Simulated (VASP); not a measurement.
Method: TPSS meta-GGA, VASP's PBE PAW potentials (set 64) (plane waves; VASP 6.6.1).

Input for VASP

POSCAR:
```
Li2S
1
    0.0000000000     2.8583527446     2.8583527446
    2.8583527446     0.0000000000     2.8583527446
    2.8583527446     2.8583527446     0.0000000000
Li S
2 1
Direct
  0.2500000000   0.2500000000   0.2500000000
  0.7500000000   0.7500000000   0.7500000000
  1.0000000000   0.0000000000   0.0000000000
```

**INCAR**
```
ALGO=Normal   # blocked Davidson
ISMEAR=0   # Gaussian
ISIF=2
EDIFF=1E-7
LMIXTAU=.TRUE.
LCHARG=.FALSE.
LASPH=.TRUE.   # aspherical one-centre terms
LWAVE=.FALSE.
ENCUT=520
LREAL=.FALSE.
SIGMA=0.05
NELM=100   # most electronic steps
METAGGA=TPSS
PREC=Accurate
SYSTEM=Li2S
```

### KPOINTS
```
Regular mesh
0
Gamma
 7 7 7
```

POTCAR, in this order: Li_sv S (PBE.64 set). Program: vasp_std.

Output

File OUTCAR:
```
 ion  position               nearest neighbor table
   1  0.250  0.250  0.250-   3 2.48   3 2.48   3 2.48   3 2.48
   2  0.750  0.750  0.750-   3 2.48   3 2.48   3 2.48   3 2.48
   3  0.000  0.000  0.000-   2 2.48   2 2.48   1 2.48   2 2.48   1 2.48   1 2.48   2 2.48   1 2.48
  LATTYP: Found a face centered cubic cell.
 ALAT       =     5.7167054892
 Subroutine PRICEL returns:
 Original cell was already a primitive cell.
 Subroutine GETGRP returns: Found 48 space group operations
The static configuration has the point symmetry O_h .
The dynamic configuration has the point symmetry O_h .
 Subroutine INISYM returns: Found 48 space group operations
 Subroutine IBZKPT returns following result:
 Found     20 irreducible k-points:

 Following reciprocal coordinates:
            Coordinates               Weight
  0.000000  0.000000  0.000000      1.000000
  0.142857  0.000000  0.000000      8.000000
  0.285714  0.000000  0.000000      8.000000
  0.428571  0.000000  0.000000      8.000000
  0.142857  0.142857  0.000000      6.000000
  0.285714  0.142857  0.000000     24.000000
  0.428571  0.142857  0.000000     24.000000
 -0.428571  0.142857  0.000000     24.000000
 -0.285714  0.142857  0.000000     24.000000
 -0.142857  0.142857  0.000000     12.000000
  0.285714  0.285714  0.000000      6.000000
  0.428571  0.285714  0.000000     24.000000
 -0.428571  0.285714  0.000000     24.000000
 -0.285714  0.285714  0.000000     12.000000
  0.428571  0.428571  0.000000      6.000000
 -0.428571  0.428571  0.000000     12.000000
  0.428571  0.285714  0.142857     24.000000
 -0.428571  0.285714  0.142857     48.000000
 -0.428571  0.428571  0.142857     24.000000
 -0.285714  0.428571  0.142857     24.000000
   k-points           NKPTS =     20   k-points in BZ     NKDIM =     20   number of bands    NBANDS=     10
   number of dos      NEDOS =    301   number of ions     NIONS =      3
   total plane-waves  NPLWV =  27000
...
```

File OSZICAR:
```
       N       E                     dE             d eps       ncg     rms          rms(c)
DAV:   1     0.298533760822E+02    0.29853E+02   -0.56935E+03   400   0.117E+03
DAV:   2    -0.125559360486E+02   -0.42409E+02   -0.40779E+02   502   0.202E+02
DAV:   3    -0.211643139902E+02   -0.86084E+01   -0.85460E+01   746   0.654E+01
DAV:   4    -0.217443415256E+02   -0.58003E+00   -0.57803E+00   636   0.228E+01
DAV:   5    -0.217706091828E+02   -0.26268E-01   -0.26254E-01   696   0.368E+00    0.617E+00
DAV:   6    -0.177076189518E+02    0.40630E+01   -0.14756E+01   400   0.401E+01    0.205E+00
DAV:   7    -0.187034140187E+02   -0.99580E+00   -0.53739E+00   592   0.250E+01    0.277E+00
DAV:   8    -0.185484260560E+02    0.15499E+00   -0.92725E-01   570   0.751E+00    0.123E+00
DAV:   9    -0.201461803947E+02   -0.15978E+01   -0.33061E+00   718   0.109E+01    0.273E+00
DAV:  10    -0.186213808277E+02    0.15248E+01   -0.34850E+04   400   0.152E+05    0.163E+00
DAV:  11    -0.189714226222E+02   -0.35004E+00   -0.50981E+00   402   0.326E+01    0.119E+00
DAV:  12    -0.185049077775E+02    0.46651E+00   -0.10921E+00   592   0.128E+01    0.134E+00
DAV:  13    -0.188219558343E+02   -0.31705E+00   -0.16876E-01   482   0.615E+00    0.105E+00
DAV:  14    -0.188391964617E+02   -0.17241E-01   -0.15453E-01   550   0.700E+00    0.669E-01
DAV:  15    -0.188332448260E+02    0.59516E-02   -0.47933E-02   432   0.267E+00    0.587E-01
DAV:  16    -0.188304695420E+02    0.27753E-02   -0.26109E-02   656   0.141E+00    0.733E-01
DAV:  17    -0.188310525111E+02   -0.58297E-03   -0.68435E-03   492   0.981E-01    0.774E-01
DAV:  18    -0.188306056989E+02    0.44681E-03   -0.16223E-03   682   0.347E-01    0.818E-01
DAV:  19    -0.188325365686E+02   -0.19309E-02   -0.10754E-03   542   0.217E-01    0.828E-01
DAV:  20    -0.188225564354E+02    0.99801E-02   -0.50015E-02   440   0.180E+00    0.893E-01
DAV:  21    -0.188287060648E+02   -0.61496E-02   -0.84398E-03   410   0.144E+00    0.904E-01
DAV:  22    -0.188285070948E+02    0.19897E-03   -0.25616E-03   556   0.436E-01    0.957E-01
DAV:  23    -0.188279125709E+02    0.59452E-03   -0.18842E-04   464   0.189E-01    0.963E-01
DAV:  24    -0.188284764505E+02   -0.56388E-03   -0.11844E-03   450   0.365E-01    0.855E-01
DAV:  25    -0.188256649141E+02    0.28115E-02   -0.34157E-03   570   0.511E-01    0.588E-01
DAV:  26    -0.188253367096E+02    0.32820E-03   -0.17325E-03   400   0.532E-01    0.360E-01
DAV:  27    -0.188261635899E+02   -0.82688E-03   -0.36466E-03   428   0.743E-01    0.194E-01
DAV:  28    -0.188273898760E+02   -0.12263E-02   -0.40138E-03   400   0.974E-01    0.717E-02
DAV:  29    -0.188273165537E+02    0.73322E-04   -0.44414E-04   444   0.373E-01    0.336E-02
DAV:  30    -0.188268659235E+02    0.45063E-03   -0.37962E-04   400   0.369E-01    0.431E-02
DAV:  31    -0.188266047403E+02    0.26118E-03   -0.91945E-05   476   0.151E-01    0.582E-02
DAV:  32    -0.188265821876E+02    0.22553E-04   -0.25772E-05   408   0.478E-02    0.572E-02
DAV:  33    -0.188270935949E+02   -0.51141E-03   -0.23643E-04   400   0.280E-01    0.459E-02
DAV:  34    -0.188271780556E+02   -0.84461E-04   -0.17227E-05   410   0.798E-02    0.356E-02
DAV:  35    -0.188272492180E+02   -0.71162E-04   -0.15682E-05   406   0.755E-02    0.269E-02
DAV:  36    -0.188273731871E+02   -0.12397E-03   -0.68820E-05   400   0.159E-01    0.175E-02
DAV:  37    -0.188273939612E+02   -0.20774E-04   -0.15447E-05   404   0.754E-02    0.894E-03
DAV:  38    -0.188274011188E+02   -0.71576E-05   -0.12855E-05   408   0.677E-02    0.517E-03
DAV:  39    -0.188273998275E+02    0.12914E-05   -0.27725E-06   568   0.127E-02    0.446E-03
DAV:  40    -0.188274003930E+02   -0.56552E-06   -0.67445E-07   408   0.139E-02    0.279E-03
DAV:  41    -0.188274003587E+02    0.34231E-07   -0.11903E-07   410   0.538E-03
   1 F= -.18827400E+02 E0= -.18827400E+02  d E =-.139807E-24
```

### OUTCAR
```
------------------------ aborting loop because EDIFF is reached ----------------------------------------
  FORCE on cell =-STRESS in cart. coord.  units (eV):
  Direction    XX          YY          ZZ          XY          YZ          ZX
  --------------------------------------------------------------------------------------
  Total       -0.3549818     -0.3549818     -0.3549818      0.0000000     -0.0000000     -0.0000000
  in kB      -12.1769682    -12.1769682    -12.1769682      0.0000000     -0.0000000     -0.0000000
  external PRESSURE =     -12.1769682 kB  Pullay stress =       0.0000000 kB
  volume of cell :       46.71
      direct lattice vectors                 reciprocal lattice vectors
     0.000000000  2.858352745  2.858352745    -0.174925926  0.174925926  0.174925926
     2.858352745  0.000000000  2.858352745     0.174925926 -0.174925926  0.174925926
     2.858352745  2.858352745  0.000000000     0.174925926  0.174925926 -0.174925926
 POSITION                                       TOTAL-FORCE (eV/Angst)
 -----------------------------------------------------------------------------------
      1.42918      1.42918      1.42918        -0.000000     -0.000000      0.000000
      4.28753      4.28753      4.28753        -0.000000      0.000000     -0.000000
      0.00000      0.00000      0.00000         0.000000     -0.000000      0.000000
 -----------------------------------------------------------------------------------
    total drift:                                0.000000     -0.000000      0.000000
  FREE ENERGIE OF THE ION-ELECTRON SYSTEM (eV)
  ---------------------------------------------------
  free  energy   TOTEN  =       -18.8274003587 eV

  energy  without entropy=      -18.8274003587  energy(sigma->0) =      -18.82740036
```
(Selected blocks of OUTCAR.)

File OUTCAR:
```
 val. band max:        1.2773237447   @ k =   0.0000   0.0000   0.0000

 cond. band min:       4.8700780445   @ k =   0.4286   0.4286   0.0000


 Fermi energy:         1.6270439264

 k-point     1 :       0.0000    0.0000    0.0000
  band No.  band energies     occupation
      1     -43.9960      2.00000
      2     -43.9588      2.00000
      3      -9.9978      2.00000
      4       1.2773      2.00000
      5       1.2773      2.00000
      6       1.2773      2.00000
      7       5.6355      0.00000
      8       7.7999      0.00000
      9       7.7999      0.00000
     10       7.7999      0.00000

 k-point     2 :       0.1429    0.0000    0.0000
  band No.  band energies     occupation
      1     -43.9948      2.00000
      2     -43.9614      2.00000
      3      -9.9221      2.00000
      4       0.5298      2.00000
      5       1.1689      2.00000
      6       1.1689      2.00000
      7       6.1827      0.00000
      8       8.0917      0.00000
      9       8.0917      0.00000
     10       8.2272      0.00000

 k-point     3 :       0.2857    0.0000    0.0000
  band No.  band energies     occupation
      1     -43.9900      2.00000
      2     -43.9656      2.00000
      3      -9.7383      2.00000
      4      -0.7116      2.00000
      5       0.9534      2.00000
      6       0.9534      2.00000
      7       6.9843      0.00000
      8       8.3377      0.00000
      9       8.3377      0.00000
     10       9.1079      0.00000

 k-point     4 :       0.4286    0.0000    0.0000
  band No.  band energies     occupation
      1     -43.9813      2.00000
      2     -43.9729      2.00000
      3      -9.5745      2.00000
      4      -1.5136      2.00000
      5       0.8025      2.00000
      6       0.8025      2.00000
      7       7.5420      0.00000
      8       8.1279      0.00000
      9       8.1280      0.00000
     10       9.6227      0.00000

 k-point     5 :       0.1429    0.1429    0.0000
...
```

The compound is Li2S in the antifluorite structure. This cell is one point of a volume scan, at 1.03 of the reference volume.
